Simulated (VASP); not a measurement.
## BiP: band edges, masses and strain

Wanted: where the band edges of BiP lie, how heavy the carriers are and how strain moves the gap. The cell is generated by rule, not measured, and may not be a known phase.

Calculated with VASP 6.6.1; LDA; plane waves and PAW (Bi_d, P), in the first sound run; inputs show where later runs differ.

The structure was built from a prototype and need not be the compound's stable phase.

## Step 1: Set-up

Symmetry: Fm-3m, No. 225, cubic system. Conventional cell: a = 5.860 Å, b = 5.860 Å, c = 5.860 Å, α = 90.00°, β = 90.00°, γ = 90.00°. Nearest to Bi lie 6 P at 2.93 Å. Nearest to P lie 6 Bi at 2.93 Å. Farther neighbours are not listed.

Coordinates:

```xyz
2
Lattice="0.0000 2.9300 2.9300 2.9300 0.0000 2.9300 2.9300 2.9300 0.0000" Properties=species:S:1:pos:R:3 pbc="T T T"
Bi    0.0000    0.0000    0.0000
P     2.9300    2.9300    2.9300
```

## Step 2: Relaxation of the atoms

The cell is kept as given; the atoms are relaxed first, so that no residual force shifts the band edges.

INCAR reads:

```
SYSTEM = BiP
PREC = Accurate
ENCUT = 400
EDIFF = 1E-06
NELM = 100
ISMEAR = 0
SIGMA = 0.02
LREAL = .FALSE.
ALGO = Normal
GGA = CA
NBANDS = 16
LORBIT = 11
LWAVE = .FALSE.
LCHARG = .FALSE.
KPAR = 4
IBRION = 2
NSW = 40
ISIF = 2
EDIFFG = -0.005
```

POSCAR reads:

```
BiP
1.0
    0.0000000000      2.9300000000      2.9300000000
    2.9300000000      0.0000000000      2.9300000000
    2.9300000000      2.9300000000      0.0000000000
Bi P
1 1
Direct
    0.0000000000      0.0000000000      0.0000000000
    0.5000000000      0.5000000000      0.5000000000
```

KPOINTS reads:

```
Automatic mesh
0
Gamma
8 8 8
0 0 0
```

The projector-augmented-wave data sets are Bi_d and P (LDA family, release 64).

The run is started by

```console
$ mpirun -np 4 vasp_std
```

What it wrote:

```text
[banner, memory and clock lines left out]
running    4 mpi-ranks, on    1 nodes
 distrk:  each k-point on    1 cores,    4 groups
 distr:  one band on    1 cores,    1 groups

 POSCAR found type information on POSCAR BiP
 POSCAR found :  2 types and       2 ions
 LDA part: xc-table for (Slater(with rela. corr.)+CA(PZ))
 , standard interpolation
 POSCAR, INCAR and KPOINTS ok, starting setup
 FFT: planning ... GRIDC
 FFT: planning ... GRID_SOFT
 FFT: planning ... GRID
 WAVECAR not read
 entering main loop
       N       E                     dE             d eps       ncg     rms          rms(c)
DAV:   1     0.131382846523E+03    0.13138E+03   -0.87822E+03   936   0.111E+03
DAV:   2    -0.233846806946E+01   -0.13372E+03   -0.13113E+03  1032   0.308E+02
DAV:   3    -0.105081384993E+02   -0.81697E+01   -0.81257E+01  1256   0.804E+01
DAV:   4    -0.106857210347E+02   -0.17758E+00   -0.17756E+00  1120   0.135E+01
DAV:   5    -0.106925395312E+02   -0.68185E-02   -0.68184E-02  1352   0.217E+00    0.332E+00
DAV:   6    -0.103598573702E+02    0.33268E+00   -0.12229E+00  1376   0.615E+00    0.192E+00
DAV:   7    -0.103600898480E+02   -0.23248E-03   -0.92293E-02  1160   0.145E+00    0.108E+00
DAV:   8    -0.103573198282E+02    0.27700E-02   -0.89986E-03  1176   0.809E-01    0.985E-02
DAV:   9    -0.103568467666E+02    0.47306E-03   -0.24097E-03  1344   0.305E-01    0.767E-02
DAV:  10    -0.103568711799E+02   -0.24413E-04   -0.19018E-04  1184   0.898E-02    0.294E-02
DAV:  11    -0.103568642529E+02    0.69270E-05   -0.25222E-05  1208   0.415E-02    0.342E-03
DAV:  12    -0.103568644173E+02   -0.16434E-06   -0.15783E-06   992   0.970E-03
   1 F= -.10356864E+02 E0= -.10356859E+02  d E =-.103569E+02
 curvature:   0.00 expect dE= 0.000E+00 dE for cont linesearch  0.000E+00
 trial: gam= 0.00000 g(F)=  0.119E-60 g(S)=  0.000E+00 ort = 0.000E+00 (trialstep = 0.100E+01)
 search vector abs. value=  0.100E-09
 reached required accuracy - stopping structural energy minimisation
```

Run time: 3.8 s. Hardware: 4 MPI ranks of Intel Xeon 6975P-C (Granite Rapids), shared host; peak memory 0.52 GiB.

The logs omit lines about the potential files and the build; timing stands in the text.

From OUTCAR (step 2):

```text
ion  position               nearest neighbor table
   1  0.000  0.000  0.000-   2 2.93   2 2.93   2 2.93   2 2.93   2 2.93   2 2.93
   2  0.500  0.500  0.500-   1 2.93   1 2.93   1 2.93   1 2.93   1 2.93   1 2.93

  LATTYP: Found a face centered cubic cell.
 ALAT       =     5.8600000000

 Subroutine GETGRP returns: Found 48 space group operations
 (whereof 48 operations were pure point group operations)

The static configuration has the point symmetry O_h .

 Found     29 irreducible k-points:

   k-points           NKPTS =     29   k-points in BZ     NKDIM =     29   number of bands    NBANDS=     16

   dimension x,y,z NGX =    28 NGY =   28 NGZ =   28
   dimension x,y,z NGXF=    56 NGYF=   56 NGZF=   56

   ENCUT  =  400.0 eV  29.40 Ry    5.42 a.u.   6.76  6.76  6.76*2*pi/ulx,y,z

   NELECT =      20.0000    total number of electrons

 k-points in reciprocal lattice and weights: Automatic mesh
   0.00000000  0.00000000  0.00000000       0.002
   0.12500000  0.00000000  0.00000000       0.016
   0.25000000  0.00000000  0.00000000       0.016
   0.37500000  0.00000000  0.00000000       0.016
   0.50000000  0.00000000  0.00000000       0.008
   0.12500000  0.12500000  0.00000000       0.012
   0.25000000  0.12500000  0.00000000       0.047
   0.37500000  0.12500000  0.00000000       0.047
   0.50000000  0.12500000  0.00000000       0.047
[...]
-0.37500000  0.50000000  0.12500000       0.023
  -0.25000000  0.50000000  0.25000000       0.012

 average (electrostatic) potential at core
       1-104.2853       2 -82.5546

 E-fermi :   6.9386

 k-point     1 :       0.0000    0.0000    0.0000
  band No.  band energies     occupation
    ...
      6      -6.8232      2.00000
      7       1.2600      2.00000
      8       5.2658      2.00000
      9       5.2658      2.00000
     10       5.2658      2.00000
     11      10.7997      0.00000
     12      10.7997      0.00000
     13      10.7997      0.00000
     14      12.5347      0.00000
     15      12.5347      0.00000
    ...

 k-point     2 :       0.1250    0.0000    0.0000
  band No.  band energies     occupation
    ...
      6      -6.6393      2.00000
      7       0.6126      2.00000
      8       5.3112      2.00000
      9       5.3112      2.00000
     10       5.5858      2.00000
     11       9.9554      0.00000
     12      10.0161      0.00000
     13      10.0161      0.00000
     14      12.4537      0.00000
     15      12.8913      0.00000
    ...

 k-point     3 :       0.2500    0.0000    0.0000
  band No.  band energies     occupation
    ...
      6      -6.0952      2.00000
      7      -0.7881      2.00000
      8       5.4744      2.00000
      9       5.4744      2.00000
     10       6.0834      2.00000
     11       8.6827      0.00000
     12       8.7090      0.00000
     13       8.7090      0.00000
     14      12.8934      0.00000
     15      13.8252      0.00000
    ...

  Total       -1.4319540     -1.4319540     -1.4319540      0.0000000      0.0000000      0.0000000
  in kB      -45.6044054    -45.6044054    -45.6044054      0.0000000      0.0000000      0.0000000
  external PRESSURE =     -45.6044054 kB  Pullay stress =       0.0000000 kB

  energy-cutoff  :      400.00
  volume of cell :       50.31
      direct lattice vectors                 reciprocal lattice vectors
     0.000000000  2.930000000  2.930000000    -0.170648464  0.170648464  0.170648464
     2.930000000  0.000000000  2.930000000     0.170648464 -0.170648464  0.170648464
     2.930000000  2.930000000  0.000000000     0.170648464  0.170648464 -0.170648464

 POSITION                                       TOTAL-FORCE (eV/Angst)
 -----------------------------------------------------------------------------------
      0.00000      0.00000      0.00000        -0.000000      0.000000     -0.000000
      2.93000      2.93000      2.93000         0.000000      0.000000      0.000000
 -----------------------------------------------------------------------------------
    total drift:                               -0.000000      0.000000      0.000000

  FREE ENERGIE OF THE ION-ELECTRON SYSTEM (eV)
  ---------------------------------------------------
  free  energy   TOTEN  =       -10.3568644173 eV

  energy  without entropy=      -10.3568534552  energy(sigma->0) =      -10.35685894

 reached required accuracy - stopping structural energy minimisation

 total charge
# of ion       s       p       d       tot
------------------------------------------
    1        1.581   1.152   9.954  12.687
    2        1.094   1.347   0.000   2.440
--------------------------------------------------
tot          2.674   2.499   9.954  15.127

[... 3 further parts left out ...]
```

The gap is read on the k-mesh alone, so it is an upper bound where the band edges lie off the mesh. The run keeps the 48 symmetry operations of its start, so it cannot find a distortion of lower symmetry.

The forces vanish from the start, and no atom moves.

Numbers from this step:

- SCF cycles: 12
- electrons: 20
- bands: 16
- irreducible k-points: 29
- symmetry operations: 48
- free energy (TOTEN): -10.36 eV
- Fermi energy: 6.939 eV
- pressure: -4.560 GPa
- metallic: no
- valence top at k: -0.25, 0.125, 0
- conduction bottom at k: 0.5, 0, 0
- least direct gap at k: 0.5, 0, 0
- gap on the k-mesh: 0.08040 eV
- least direct gap on the k-mesh: 0.08380 eV

## Step 3: Bands on a dense mesh

A dense even mesh and a path are solved together, since either alone can miss a band edge.

Changes to INCAR since step 2:

```diff
@@ -10,3 +10,3 @@
 GGA = CA
-NBANDS = 16
+NBANDS = 22
 LORBIT = 11
@@ -15,5 +15,2 @@
 KPAR = 4
-IBRION = 2
-NSW = 40
 ISIF = 2
-EDIFFG = -0.005
```

POSCAR is that of step 2.

KPOINTS reads:

```
Automatic mesh
0
Gamma
12 12 12
0 0 0
```

KPOINTS_OPT reads:

```
Line mode
24
Line-mode
Reciprocal
  0.00000000   0.00000000   0.00000000 GAMMA
  0.50000000   0.00000000   0.50000000 X

  0.50000000   0.00000000   0.50000000 X
  0.50000000   0.25000000   0.75000000 W

  0.50000000   0.25000000   0.75000000 W
  0.37500000   0.37500000   0.75000000 K

  0.37500000   0.37500000   0.75000000 K
  0.00000000   0.00000000   0.00000000 GAMMA

  0.00000000   0.00000000   0.00000000 GAMMA
  0.50000000   0.50000000   0.50000000 L

  0.50000000   0.50000000   0.50000000 L
  0.62500000   0.25000000   0.62500000 U

  0.62500000   0.25000000   0.62500000 U
  0.50000000   0.25000000   0.75000000 W

  0.50000000   0.25000000   0.75000000 W
  0.50000000   0.50000000   0.50000000 L

  0.50000000   0.50000000   0.50000000 L
  0.37500000   0.37500000   0.75000000 K

  0.62500000   0.25000000   0.62500000 U
  0.50000000   0.00000000   0.50000000 X
```

The run is started by

```console
$ mpirun -np 4 vasp_std
```

What it wrote:

```text
[... set-up lines as in an earlier step ...]
 entering main loop
       N       E                     dE             d eps       ncg     rms          rms(c)
DAV:   1     0.151494755608E+03    0.15149E+03   -0.81843E+03  3202   0.813E+02
DAV:   2     0.125725257867E+01   -0.15024E+03   -0.14399E+03  3434   0.270E+02
DAV:   3    -0.103939416247E+02   -0.11651E+02   -0.11582E+02  3918   0.737E+01
DAV:   4    -0.106840853648E+02   -0.29014E+00   -0.28998E+00  3798   0.122E+01
DAV:   5    -0.106954071295E+02   -0.11322E-01   -0.11321E-01  4492   0.224E+00    0.331E+00
DAV:   6    -0.103676885100E+02    0.32772E+00   -0.95269E-01  4932   0.447E+00    0.192E+00
DAV:   7    -0.103674424293E+02    0.24608E-03   -0.79075E-02  3882   0.106E+00    0.108E+00
DAV:   8    -0.103645790179E+02    0.28634E-02   -0.73858E-03  3822   0.562E-01    0.106E-01
DAV:   9    -0.103641453755E+02    0.43364E-03   -0.21214E-03  4578   0.227E-01    0.760E-02
DAV:  10    -0.103641686439E+02   -0.23268E-04   -0.15705E-04  3702   0.566E-02    0.499E-02
DAV:  11    -0.103641583042E+02    0.10340E-04   -0.24051E-05  4012   0.306E-02    0.406E-03
DAV:  12    -0.103641584450E+02   -0.14083E-06   -0.13732E-06  3034   0.643E-03
   1 F= -.10364158E+02 E0= -.10364158E+02  d E =-.652408E-06
 Start KPOINTS_OPT (optional k-point list driver)
k-point batch [1-72\240]
       N       E                     dE             ncg
DAV:   1     0.585771047672E+03   -0.36969E+05     3204
DAV:   2    -0.101044626966E+05   -0.10690E+05     3406
DAV:   3    -0.109360681591E+05   -0.83161E+03     3852
DAV:   4    -0.109562572137E+05   -0.20189E+02     3922
DAV:   5    -0.109570244994E+05   -0.76729E+00     4576
DAV:   6    -0.109570443950E+05   -0.19896E-01     4234
DAV:   7    -0.109570447484E+05   -0.35340E-03     4572
DAV:   8    -0.109570447514E+05   -0.30412E-05     3368
DAV:   9    -0.109570447517E+05   -0.30093E-06     2708
[...]
k-point batch [217-240\240]
       N       E                     dE             ncg
DAV:   1     0.284457555761E+05   -0.14611E+05     1062
DAV:   2     0.248273537828E+05   -0.36184E+04     1148
DAV:   3     0.245483325414E+05   -0.27902E+03     1348
DAV:   4     0.245417913193E+05   -0.65412E+01     1326
DAV:   5     0.245415448957E+05   -0.24642E+00     1504
DAV:   6     0.245415407838E+05   -0.41119E-02     1430
DAV:   7     0.245415407222E+05   -0.61577E-04     1582
DAV:   8     0.245415407216E+05   -0.60489E-06     1206
```

It took 21 s on 4 MPI ranks; peak memory 0.77 GiB.

OUTCAR, selected parts (step 3):

```text
The static configuration has the point symmetry O_h .

 Found     72 irreducible k-points:

   k-points           NKPTS =     72   k-points in BZ     NKDIM =     72   number of bands    NBANDS=     22

   NELECT =      20.0000    total number of electrons

 E-fermi :   6.9350

 k-point     1 :       0.0000    0.0000    0.0000
  band No.  band energies     occupation
    ...
      6      -6.8216      2.00000
      7       1.2590      2.00000
      8       5.2643      2.00000
      9       5.2643      2.00000
     10       5.2643      2.00000
     11      10.8018      0.00000
     12      10.8018      0.00000
     13      10.8018      0.00000
     14      12.5346      0.00000
     15      12.5346      0.00000
    ...

 k-point     2 :       0.0833    0.0000    0.0000
  band No.  band energies     occupation
    ...
      6      -6.7396      2.00000
      7       0.9528      2.00000
      8       5.2838      2.00000
      9       5.2838      2.00000
     10       5.4240      2.00000
     11      10.3649      0.00000
     12      10.4060      0.00000
     13      10.4060      0.00000
     14      12.4709      0.00000
     15      12.7011      0.00000
    ...

  Total       -1.4462762     -1.4462762     -1.4462762      0.0000000      0.0000000     -0.0000000
  in kB      -46.0605349    -46.0605349    -46.0605349      0.0000000      0.0000000     -0.0000000
  external PRESSURE =     -46.0605349 kB  Pullay stress =       0.0000000 kB

 POSITION                                       TOTAL-FORCE (eV/Angst)
 -----------------------------------------------------------------------------------
      0.00000      0.00000      0.00000         0.000000     -0.000000      0.000000
      2.93000      2.93000      2.93000        -0.000000      0.000000     -0.000000
 -----------------------------------------------------------------------------------
    total drift:                               -0.000000      0.000000      0.000000

  FREE ENERGIE OF THE ION-ELECTRON SYSTEM (eV)
  ---------------------------------------------------
  free  energy   TOTEN  =       -10.3641584450 eV

  energy  without entropy=      -10.3641577926  energy(sigma->0) =      -10.36415812

 total charge
# of ion       s       p       d       tot
------------------------------------------
    1        1.581   1.155   9.954  12.689
    2        1.092   1.347   0.000   2.439
--------------------------------------------------
tot          2.673   2.502   9.954  15.128

[... 6 parts as in an earlier step ...]

[... 6 further parts left out ...]
```

Numbers from this step:

| Property | Result |
| --- | --- |
| bands | 22 |
| irreducible k-points | 72 |
| Fermi energy | 6.935 eV |
| pressure | -4.606 GPa |
| metallic | yes |

Electronic bands along the path, in eV, zero at the Fermi level; # counts the bands kept:

| point | #1 | #2 | #3 | #4 | #5 | #6 | #7 | #8 |
| --- | --- | --- | --- | --- | --- | --- | --- | --- |
| Γ | -5.68 | -1.67 | -1.67 | -1.67 | 3.87 | 3.87 | 3.87 | 5.60 |
| 0.52 of the way | -7.52 | -2.86 | -2.86 | -2.30 | 2.62 | 3.49 | 4.42 | 4.42 |
| X | -8.31 | -5.87 | -3.63 | -3.63 | 2.64 | 5.52 | 5.52 | 6.73 |
| 0.48 of the way | -8.87 | -5.65 | -4.06 | -2.52 | 3.38 | 3.60 | 5.84 | 6.30 |
| W | -9.53 | -4.96 | -4.96 | -0.23 | 0.78 | 5.04 | 5.04 | 7.11 |
| 0.48 of the way | -9.48 | -5.27 | -4.25 | -1.31 | 1.87 | 4.33 | 5.65 | 5.99 |
| K | -9.44 | -5.39 | -3.02 | -2.79 | 3.42 | 3.49 | 5.01 | 5.90 |
| 0.52 of the way | -8.00 | -3.13 | -0.69 | -0.01 | 0.58 | 0.61 | 3.96 | 6.15 |
| Γ | -5.68 | -1.67 | -1.67 | -1.67 | 3.87 | 3.87 | 3.87 | 5.60 |
| 0.48 of the way | -7.59 | -1.48 | -1.48 | -0.89 | 1.85 | 1.89 | 1.89 | 5.88 |
| L | -10.31 | -0.83 | -0.83 | -0.04 | 0.04 | 0.04 | 0.08 | 8.79 |
| 0.48 of the way | -10.07 | -3.52 | -2.02 | -1.71 | 1.60 | 1.78 | 3.54 | 6.92 |
| U | -9.44 | -5.39 | -3.02 | -2.79 | 3.42 | 3.49 | 5.01 | 5.90 |
| 0.48 of the way | -9.47 | -5.29 | -4.16 | -1.44 | 2.01 | 4.27 | 5.69 | 5.87 |
| W | -9.53 | -4.96 | -4.96 | -0.23 | 0.78 | 5.04 | 5.04 | 7.11 |
| 0.48 of the way | -9.95 | -3.68 | -3.63 | -0.39 | 0.38 | 3.51 | 4.04 | 6.86 |
| L | -10.31 | -0.83 | -0.83 | -0.04 | 0.04 | 0.04 | 0.08 | 8.79 |
| 0.48 of the way | -10.07 | -3.52 | -2.02 | -1.71 | 1.60 | 1.78 | 3.54 | 6.92 |
| K | -9.44 | -5.39 | -3.02 | -2.79 | 3.42 | 3.49 | 5.01 | 5.90 |
| jump to U | -9.44 | -5.39 | -3.02 | -2.79 | 3.42 | 3.49 | 5.01 | 5.90 |
| 0.52 of the way | -8.65 | -5.76 | -3.49 | -3.40 | 3.03 | 4.89 | 5.12 | 6.51 |
| X | -8.31 | -5.87 | -3.63 | -3.63 | 2.64 | 5.52 | 5.52 | 6.73 |

Of the projections kept (Bi, P), the largest for each band there; the rest of the weight can lie on other orbitals:

| point | #1 | #2 | #3 | #4 | #5 | #6 | #7 | #8 |
| --- | --- | --- | --- | --- | --- | --- | --- | --- |
| Γ | P 0.53 | P 0.60 | P 0.60 | P 0.60 | Bi 0.75 | Bi 0.75 | Bi 0.75 | Bi 1.00 |
| X | P 0.63 | Bi 0.60 | Bi 0.52 | Bi 0.52 | Bi 1.00 | Bi 0.57 | Bi 0.57 | P 0.65 |
| W | P 0.93 | Bi 0.58 | Bi 0.58 | P 0.81 | Bi 0.87 | P 0.74 | P 0.74 | Bi 0.75 |
| K | P 0.81 | Bi 0.59 | Bi 0.51 | Bi 0.53 | P 0.60 | Bi 0.62 | Bi 0.88 | P 0.68 |
| Γ | P 0.53 | P 0.60 | P 0.60 | P 0.60 | Bi 0.75 | Bi 0.75 | Bi 0.75 | Bi 1.00 |
| L | P 0.87 | P 0.90 | P 0.90 | Bi 0.62 | Bi 1.00 | Bi 1.00 | P 0.58 | P 0.72 |

The electronic bands as a text plot (rows in eV, shown from -8.0 to 5.6 only):

```
    5.3 |**    ****  ** ***    ******         *  **         ** **
    4.7 |     *      **    *                 * * * **         **
    4.2 |  ****    **  **   **                  *   *      *  *
    3.6 |**  *                ******        *  *     *        *
    3.0 |     **   *    **          *         *      **     ** *
    2.5 | *  *  *** *     *     *    *     * *  *     *   * *   *
    1.9 |              *   *   *      *     *              *
    1.3 |   *        *     **          *    *    *     * **
    0.8 |  *          *     ***        *  **      ***  *
    0.2 |                    *          ***          *****
   -0.4 |  *          *      **        ****       ******
   -0.9 | * *        *      *****    ** ****     *      **
   -1.5 |*          *  *   **   ********   **   *      * **
   -2.1 | ** *          * **   **           **             *
   -2.6 |   **     *     **                * ***      *   * **
   -3.2 |     **  *          **                *     *       ***
   -3.8 |     * ****    *   *               *   *          *   **
   -4.3 |      *    *  *   *                 *   *  *
   -4.9 |            **   *                   *   **        *
   -5.5 |*      *  *** ***        *            ***           **
   -6.0 | *      **              * *                           **
   -6.6 |  *                    *   *
   -7.2 |   *                  *     *
   -7.7 |    **               *       *
         Γ       X    W  K        Γ      L     U  W     L   K|U X
```

At -4.6 GPa the cell is away from the equilibrium volume of this level: left free, it would shrink.

(Part 1 of 3 ends here.)

[Lines on the potential files, build, host, timing and source positions are cut from VASP's logs without a mark.]

[Logs are printed without paths, hosts, clocks, repeated set-up lines and the standing remarks that a program may print on its own settings, such as how far it seeks lower states.]

[Hosts, paths, dates, database ids (printed as entryN), source tags and the programs' standing remarks are cut or masked in the printed files.]

[In band tables of VASP the shares of atoms and orbitals are scaled to a sum of 1 inside the atoms' spheres.]
